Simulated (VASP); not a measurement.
# Re in VASP: single point with PBEsol

Aim: the single point of Re with PBEsol.

All numbers are computed with VASP 6.6.1; they aren't measurements. Logs are shortened: lines on timing, memory, paths and dates and some standing lists are left out, and cuts for length are marked.

### Step 1. The structure

The cell holds a slab with vacuum, 1 atom: a = 2.752 Å, b = 2.752 Å, c = 16.000 Å, α = 90.00°, β = 90.00°, γ = 120.00°.

The slab is cut from a database's or a generator's crystal, which needn't be the stable form of the element.

### Step 2. Single point, PBEsol

Input file INCAR:

```
SYSTEM = Re
ALGO = Normal
DIPOL = 0.5 0.5 0.500
EDIFF = 1E-6
ENCUT = 520
GGA = PS
IDIPOL = 3
ISIF = 2
ISMEAR = -1
LASPH = .True.
LCHARG = .False.
LDIPOL = .True.
LREAL = .False.
LWAVE = .False.
NBANDS = 10
NELM = 100
PREC = Accurate
SIGMA = 0.1
```

Input file KPOINTS:

```
k-points
0
Gamma
  17 17 1
  0 0 0
```

Input file POSCAR:

```
Re
1.0
    2.7518478131      0.0000000000      0.0000000000
   -1.3759239065      2.3831701135      0.0000000000
    0.0000000000      0.0000000000     16.0000000000
Re
1
Direct
    0.0000000000      0.0000000000      0.5000000000
```

Potentials or basis: VASP PAW PBE potentials, release 64 (Re).

The run is started by

```sh
cat potpaw_PBE.64/Re/POTCAR > POTCAR
mpirun -np 1 vasp_std > vasp.out
```

OUTCAR:

```text
SYSTEM = Re
   EDIFF = 1E-6
   ENCUT = 520
   GGA = PS
   ISIF = 2
   ISMEAR = -1
   LASPH = .True.
   LREAL = .False.
   NELM = 100
   PREC = Accurate

 ion  position               nearest neighbor table
   1  0.000  0.000  0.500-

  LATTYP: Found a hexagonal cell.
 ALAT       =     2.7518478131
 C/A-ratio  =     5.8142750205

  Lattice vectors:

 A1 = (   2.7518478131,   0.0000000000,   0.0000000000)
 A2 = (  -1.3759239065,   2.3831701135,   0.0000000000)
 A3 = (   0.0000000000,   0.0000000000,  16.0000000000)

Analysis of symmetry for initial positions (statically):
=====================================================================
 Subroutine PRICEL returns:
 Original cell was already a primitive cell.

 Routine SETGRP: Setting up the symmetry group for a
 hexagonal supercell.

 Subroutine GETGRP returns: Found 24 space group operations
 (whereof 24 operations were pure point group operations)
 out of a pool of 24 trial point group operations.

The static configuration has the point symmetry D_6h.

Analysis of symmetry for dynamics (positions and initial velocities):
=====================================================================
 Subroutine PRICEL returns:
 Original cell was already a primitive cell.

 Routine SETGRP: Setting up the symmetry group for a
 hexagonal supercell.

 Subroutine GETGRP returns: Found 24 space group operations
 (whereof 24 operations were pure point group operations)
 out of a pool of 24 trial point group operations.

The dynamic configuration has the point symmetry D_6h.

 Subroutine INISYM returns: Found 24 space group operations
 (whereof 24 operations are pure point group operations),
 and found     1 'primitive' translations

----------------------------------------------------------------------------------------

                                     Primitive cell

  volume of cell :     104.9299

  direct lattice vectors                    reciprocal lattice vectors
     2.751847813  0.000000000  0.000000000     0.363392189  0.209804578  0.000000000
    -1.375923906  2.383170113  0.000000000     0.000000000  0.419609156  0.000000000
     0.000000000  0.000000000 16.000000000     0.000000000  0.000000000  0.062500000

  length of vectors
     2.751847813  2.751847813 16.000000000     0.419609156  0.419609156  0.062500000

  position of ions in fractional coordinates (direct lattice)
     0.000000000  0.000000000  0.500000000

  ion indices of the primitive-cell ions
   primitive index   ion index
                 1           1

----------------------------------------------------------------------------------------

 KPOINTS: k-points

Automatic generation of k-mesh.
 Grid dimensions read from file:
 generate k-points for:   17   17    1

 Generating k-lattice:

  Cartesian coordinates                     Fractional coordinates (reciprocal lattice)
     0.021376011  0.012341446  0.000000000     0.058823529  0.000000000  0.000000000
     0.000000000  0.024682892  0.000000000     0.000000000  0.058823529  0.000000000
     0.000000000  0.000000000  0.062500000     0.000000000  0.000000000  1.000000000

  Length of vectors
     0.024682892  0.024682892  0.062500000

  Shift w.r.t. Gamma in fractional coordinates (k-lattice)
     0.000000000  0.000000000  0.000000000

 Subroutine IBZKPT returns following result:
 ===========================================

 Found     33 irreducible k-points:

 Following reciprocal coordinates:
            Coordinates               Weight
  0.000000  0.000000  0.000000      1.000000
  0.058824  0.000000  0.000000      6.000000
  0.117647  0.000000  0.000000      6.000000
  0.176471  0.000000  0.000000      6.000000
  0.235294  0.000000  0.000000      6.000000
  0.294118  0.000000  0.000000      6.000000
[... 16 lines left out ...]
  0.411765  0.117647  0.000000     12.000000
  0.176471  0.176471  0.000000      6.000000
 [... further k-points ...]
   k-points           NKPTS =     33   k-points in BZ     NKDIM =     33   number of bands    NBANDS=     10
   number of dos      NEDOS =    301   number of ions     NIONS =      1
   total plane-waves  NPLWV =  48000
   dimension x,y,z NGX =    20 NGY =   20 NGZ =  120
   dimension x,y,z NGXF=    40 NGYF=   40 NGZF=  240
   ions per type =               1
   NGX,Y,Z   is equivalent  to a cutoff of  12.08, 12.08, 12.47 a.u.
   NGXF,Y,Z  is equivalent  to a cutoff of  24.16, 24.16, 24.94 a.u.
 SYSTEM =  Re
   PREC   = accura    normal or accurate (medium, high low for compatibility)
   ISTART =      0    job   : 0-new  1-cont  2-samecut
   ICHARG =      2    charge: 1-file 2-atom 10-const
   ISPIN  =      1    spin polarized calculation?
   LNONCOLLINEAR =      F non collinear calculations
   LSORBIT =      F    spin-orbit coupling
   LASPH  =      T    aspherical Exc in radial PAW
   ENCUT  =  520.0 eV  38.22 Ry    6.18 a.u.   5.12  5.12 29.75*2*pi/ulx,y,z
   NELM   =    100;   NELMIN=  2; NELMDL= -5     # of ELM steps
   EDIFF  = 0.1E-05   stopping-criterion for ELM
   LREAL  =      F    real-space projection
   EDIFFG = 0.1E-04   stopping-criterion for IOM
   NSW    =      0    number of steps for IOM
   IBRION =     -1    ionic relax: 0-MD 1-quasi-New 2-CG
   NFREE  =      0    steps in history (QN), initial steepest desc. (CG)
   ISIF   =      2    stress and relaxation
   ISYM   =      2    0-nonsym 1-usesym 2-fastsym
   POTIM  = 0.5000    time-step for ionic-motion
   TEBEG  =    0.0;   TEEND  =   0.0 temperature during run
   PSTRESS=    0.0 pullay stress
   NELECT =       7.0000    total number of electrons
   NUPDOWN=      -1.0000    fix difference up-down
   EMIN   =  10.00;   EMAX   =-10.00  energy-range for DOS
   EFERMI =   0.00;   METHOD = LEGACY
   ISMEAR =    -1;   SIGMA  =   0.10  broadening in eV -4-tet -1-fermi 0-gaus
   EFERMI_NEDOS =   21; number of points for ismear=-14 and -15
   IALGO  =     38    algorithm
   IMIX   =      4    mixing-type and parameters
     AMIX     =   0.40;   BMIX     =  1.00
     AMIX_MAG =   1.60;   BMIX_MAG =  1.00
  volume/ion in A,a.u.               =     104.93       708.10
  Fermi-wavevector in a.u.,A,eV,Ry     =   0.663959  1.254700  5.998007  0.440841
  Thomas-Fermi vector in A             =   1.737498
   LORBIT       =      0    0 simple, 1 ext, 2 COOP (PROOUT), +10 PAW based schemes
   GGA     = PS    functional components
   LHFCALC =     F    Hartree Fock is set to
   AEXX    =    0.0000 exact exchange contribution
   IVDW    =     0    specifies the selected vdW correction
   LEPSILON=     F    determine dielectric tensor
   LRPA    =     F    only Hartree local field effects (RPA)
 non-spin polarized calculation
  energy-cutoff  :      520.00
  volume of cell :      104.93
 maximum number of plane-waves:      2849
   NGX = 11   NGY = 11   NGZ = 59

 number of electron       6.9999999 magnetization

 dipolmoment           0.000000      0.000000     -0.000000 electrons x Angstroem

 Free energy of the ion-electron system (eV)
  ---------------------------------------------------
  ext. energy  EPLUGINS =         0.00000000
  ---------------------------------------------------
  free energy    TOTEN  =       -10.12897572 eV

  energy without entropy =      -10.05251866  energy(sigma->0) =      -10.09074719

 E-fermi :  -3.7717     XC(G=0):  -3.2299

 val. band max:       -3.7876479944   @ k =   0.1176   0.0588   0.0000
 cond. band min:      -3.7191953717   @ k =   0.3529   0.1765   0.0000
 fundamental gap:      0.0684526227
 Fermi energy:        -3.7717390779

 k-point     1 :       0.0000    0.0000    0.0000
  band No.  band energies     occupation
      1     -10.6021      2.00000
      2      -5.5663      2.00000
      3      -4.6870      1.99979
      4      -4.6870      1.99979
      5      -2.9375      0.00048
      6      -1.6404      0.00000
      7      -1.6404      0.00000
      8       1.6493      0.00000
      9       2.2853      0.00000
     10       2.8480      0.00000

 k-point     2 :       0.0588    0.0000    0.0000
  band No.  band energies     occupation
      1     -10.4439      2.00000
      2      -5.5096      2.00000
      3      -4.7989      1.99993
      4      -4.5607      1.99925
      5      -3.2458      0.01034
      6      -1.6777      0.00000
      7      -1.3680      0.00000
      8       1.7365      0.00000
      9       2.4044      0.00000
     10       2.9342      0.00000

 k-point     3 :       0.1176    0.0000    0.0000
  band No.  band energies     occupation
      1      -9.9890      2.00000
      2      -5.3542      2.00000
      3      -5.0726      2.00000
      4      -4.1876      1.96922
      5      -3.8493      1.36936
      6      -1.7831      0.00000
      7      -0.8404      0.00000
      8       1.9978      0.00000
      9       2.7451      0.00000
     10       3.1924      0.00000

 k-point     4 :       0.1765    0.0000    0.0000
  band No.  band energies     occupation
      1      -9.3137      2.00000
      2      -5.4410      2.00000
      3      -5.0339      1.99999
      4      -4.5032      1.99867
      5      -3.5863      0.27073
      6      -1.9387      0.00000
      7      -0.2280      0.00000
      8       2.4317      0.00000
      9       3.2738      0.00000
     10       3.6221      0.00000

 k-point     5 :       0.2353    0.0000    0.0000
  band No.  band energies     occupation
      1      -8.6201      2.00000
      2      -5.5285      2.00000
      3      -5.1233      2.00000
      4      -4.6821      1.99978
      5      -2.7912      0.00011
      6      -2.1200      0.00000
      7       0.4610      0.00000
      8       3.0359      0.00000
      9       3.9639      0.00000
     10       4.2226      0.00000

 k-point     6 :       0.2941    0.0000    0.0000
  band No.  band energies     occupation
      1      -8.2613      2.00000
      2      -5.6633      2.00000
      3      -5.0419      1.99999
      4      -4.2496      1.98333
      5      -2.3011      0.00000
      6      -1.8604      0.00000
      7       1.2324      0.00000
      8       3.8070      0.00000
      9       4.7992      0.00000
     10       4.9936      0.00000
[... 183 lines left out ...]
 k-point    21 :       0.2941    0.1176    0.0000
  band No.  band energies     occupation
      1      -7.6939      2.00000
      2      -6.0141      2.00000
      3      -4.6862      1.99979
      4      -3.8791      1.49070
      5      -2.9369      0.00047
      6       0.0390      0.00000
      7       2.4989      0.00000
      8       5.0195      0.00000
      9       6.0814      0.00000
     10       6.2082      0.00000

 k-point    22 :       0.3529    0.1176    0.0000
  band No.  band energies     occupation
      1      -7.8641      2.00000
      2      -6.2489      2.00000
      3      -3.6553      0.47557
      4      -3.4400      0.06997
      5      -3.1231      0.00304
      6       1.1067      0.00000
      7       3.3954      0.00000
      8       6.0543      0.00000
      9       6.1649      0.00000
     10       7.0852      0.00000

 k-point    23 :       0.4118    0.1176    0.0000
  band No.  band energies     occupation
      1      -7.9725      2.00000
      2      -6.3686      2.00000
      3      -3.4374      0.06819
      4      -3.2219      0.00816
      5      -2.6483      0.00003
      6       1.8955      0.00000
      7       4.0864      0.00000
      8       4.7801      0.00000
      9       7.3929      0.00000
     10       7.4570      0.00000

 k-point    24 :       0.1765    0.1765    0.0000
  band No.  band energies     occupation
      1      -7.2534      2.00000
      2      -6.2570      2.00000
      3      -5.5831      2.00000
      4      -4.3014      1.99003
      5      -2.7798      0.00010
      6      -1.0789      0.00000
      7       1.5819      0.00000
      8       3.9888      0.00000
      9       5.0319      0.00000
     10       5.1740      0.00000

 [... further k-points ...]

------------------------ aborting loop because EDIFF is reached ----------------------------------------

 vacuum level on the upper side and lower side of the slab       (xc-potential included)        -0.118        -0.118

  FORCE on cell =-STRESS in cart. coord.  units (eV):
  Direction    XX          YY          ZZ          XY          YZ          ZX
  --------------------------------------------------------------------------------------
  -------------------------------------------------------------------------------------
  Total       -6.6019930     -6.6019930     -0.0117358     -0.0000000      0.0000000     -0.0000000
  in kB     -100.8059580   -100.8059580     -0.1791934     -0.0000000      0.0000000     -0.0000000
  external PRESSURE =     -67.2637031 kB  Pullay stress =       0.0000000 kB

 VOLUME and BASIS-vectors are now :
 -----------------------------------------------------------------------------
  energy-cutoff  :      520.00
  volume of cell :      104.93
      direct lattice vectors                 reciprocal lattice vectors
     2.751847813  0.000000000  0.000000000     0.363392189  0.209804578  0.000000000
    -1.375923906  2.383170113  0.000000000     0.000000000  0.419609156  0.000000000
     0.000000000  0.000000000 16.000000000     0.000000000  0.000000000  0.062500000

 POSITION                                       TOTAL-FORCE (eV/Angst)
 -----------------------------------------------------------------------------------
      0.00000      0.00000      8.00000        -0.000000      0.000000      0.000000
 -----------------------------------------------------------------------------------
    total drift:                                0.000000      0.000000     -0.000000

  FREE ENERGIE OF THE ION-ELECTRON SYSTEM (eV)
  ---------------------------------------------------
  free  energy   TOTEN  =       -10.1289757190 eV

  energy  without entropy=      -10.0525186586  energy(sigma->0) =      -10.09074719

 vacuum level on the upper side and lower side of the slab         1.969         1.969
```

Run time: 21 s. Hardware: 1 thread of Intel Xeon 6975P-C (Granite Rapids), shared host; peak memory 0.21 GiB.

Results:

| Item | Value |
| --- | --- |
| Free energy | -10.1290 eV |
| Band gap on the k mesh | none (metal or under the smearing width) |

Levels at points of the mesh, in eV from the Fermi level:
| k point | band 2 | band 3 | band 4 | band 5 | band 6 | band 7 |
| --- | --- | --- | --- | --- | --- | --- |
| (0.00, 0.00, 0.00) | -1.79 | -0.92 | -0.92 | 0.83 | 2.13 | 2.13 |

Caveat: the PAW data sets were made with another functional, which shifts forces and pressure a little. The run has no spin-orbit coupling, so splittings on Re are missing.
